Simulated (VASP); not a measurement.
Calculation: PBEsol GGA with spin-orbit coupling, VASP's PBE PAW potentials (set 64) (plane waves; VASP).

A VASP calculation is set up with these files.

### POSCAR
```
PbI2
14.1088670
  0.1606613198  -0.2782735797   0.0000000000
  0.1606613198   0.2782735797   0.0000000000
  0.0000000000   0.0000000000   0.4999999920
Pb I
1 2
Cart
  0.0000000000   0.0000000000   0.0000000000
  0.1606613198   0.0927580454   0.1324191482
  0.1606613198  -0.0927580454   0.3675808438
```

INCAR:
```
! general
SYSTEM      =  PbI2
PREC        =  Accurate
ENCUT       =  400
LREAL       =  .FALSE.
LASPH       =  .TRUE.

! electronic loop
EDIFF       =  1E-6
NELM        =  100
ALGO        =  Normal
LMAXMIX     =  4

! smearing
ISMEAR      =  0
SIGMA       =  0.05

! functional
GGA         =  PS
GGA_COMPAT  =  .FALSE.

! spin
MAGMOM      =  9*0
LSORBIT     =  .TRUE.

! output
LWAVE       =  .FALSE.
LCHARG      =  .FALSE.
```

**KPOINTS_OPT**
```
k-points along high-symmetry lines
5
Line-mode
Reciprocal
  0.000000   0.000000   0.000000 ! GAMMA
  0.500000  -0.000000   0.000000 ! M

  0.500000  -0.000000   0.000000 ! M
  0.333333   0.333333   0.000000 ! K

  0.333333   0.333333   0.000000 ! K
  0.000000   0.000000   0.000000 ! GAMMA

  0.000000   0.000000   0.000000 ! GAMMA
  0.000000   0.000000   0.500000 ! A

  0.000000   0.000000   0.500000 ! A
  0.500000  -0.000000   0.500000 ! L

  0.500000  -0.000000   0.500000 ! L
  0.333333   0.333333   0.500000 ! H

  0.333333   0.333333   0.500000 ! H
  0.000000   0.000000   0.500000 ! A

  0.500000  -0.000000   0.500000 ! L
  0.500000  -0.000000   0.000000 ! M

  0.333333   0.333333   0.500000 ! H
  0.333333   0.333333   0.000000 ! K
```

### KPOINTS
```
K-points
0
Gamma
6 6 4
```

POTCAR, in this order: Pb_d I (PBE.64 set). Program: vasp_ncl.

The resulting files:

OSZICAR:
```
       N       E                     dE             d eps       ncg     rms          rms(c)
DAV:   1     0.236155519240E+03    0.23616E+03   -0.10131E+04  1728   0.114E+03
DAV:   2     0.190511695255E+02   -0.21710E+03   -0.21107E+03  1924   0.320E+02
DAV:   3    -0.876926359269E+01   -0.27820E+02   -0.27323E+02  2240   0.133E+02
DAV:   4    -0.100879569629E+02   -0.13187E+01   -0.13143E+01  2244   0.352E+01
DAV:   5    -0.101300094987E+02   -0.42053E-01   -0.42046E-01  2404   0.599E+00    0.548E+00
DAV:   6    -0.100089142682E+02    0.12110E+00   -0.17620E-01  2332   0.454E+00    0.348E+00
DAV:   7    -0.100044721349E+02    0.44421E-02   -0.69108E-02  2092   0.152E+00    0.215E+00
DAV:   8    -0.100071299822E+02   -0.26578E-02   -0.77850E-03  2392   0.729E-01    0.473E-01
DAV:   9    -0.100066629282E+02    0.46705E-03   -0.23811E-03  2264   0.603E-01    0.138E-01
DAV:  10    -0.100067518079E+02   -0.88880E-04   -0.45837E-04  1912   0.116E-01    0.723E-02
DAV:  11    -0.100067691378E+02   -0.17330E-04   -0.28494E-05  2228   0.532E-02    0.206E-02
DAV:  12    -0.100067796931E+02   -0.10555E-04   -0.10147E-05  1616   0.233E-02    0.101E-02
DAV:  13    -0.100067817396E+02   -0.20466E-05   -0.18128E-06  1784   0.120E-02    0.436E-03
DAV:  14    -0.100067818390E+02   -0.99402E-07   -0.14583E-07  1060   0.413E-03
   1 F= -.10006782E+02 E0= -.10006782E+02  d E =-.152921E-10  mag=    -0.0000     0.0000    -0.0000
       N       E                     dE             ncg
       N       E                     dE             ncg
```

**OUTCAR**
```
------------------------ aborting loop because EDIFF is reached ----------------------------------------
  FORCE on cell =-STRESS in cart. coord.  units (eV):
  Direction    XX          YY          ZZ          XY          YZ          ZX
  --------------------------------------------------------------------------------------
  Total       -0.0001582     -0.0001582      0.0554494      0.0000000      0.0000000     -0.0000000
  in kB       -0.0020190     -0.0020190      0.7075350      0.0000000      0.0000000     -0.0000000
  external PRESSURE =       0.2344990 kB  Pullay stress =       0.0000000 kB
  volume of cell :      125.56
      direct lattice vectors                 reciprocal lattice vectors
     2.266749193 -3.926124926  0.000000000     0.220580204 -0.127352035  0.000000000
     2.266749193  3.926124926  0.000000000     0.220580204  0.127352035  0.000000000
     0.000000000  0.000000000  7.054433388     0.000000000  0.000000000  0.141754829
  FREE ENERGIE OF THE ION-ELECTRON SYSTEM (eV)
  ---------------------------------------------------
  free  energy   TOTEN  =       -10.0067818390 eV

  energy  without entropy=      -10.0067818390  energy(sigma->0) =      -10.00678184

 Ion:    1  E_soc:     -0.8138179

 Ion:    2  E_soc:     -0.2828785

 Ion:    3  E_soc:     -0.2828785
```
(Selected blocks of OUTCAR.)

Without a dispersion term in the relaxation, distances and binding between the weakly bound layers, chains or molecules are unreliable, and so is what depends on them.

The compound is PbI2 in the 1T layered structure. It was relaxed first.
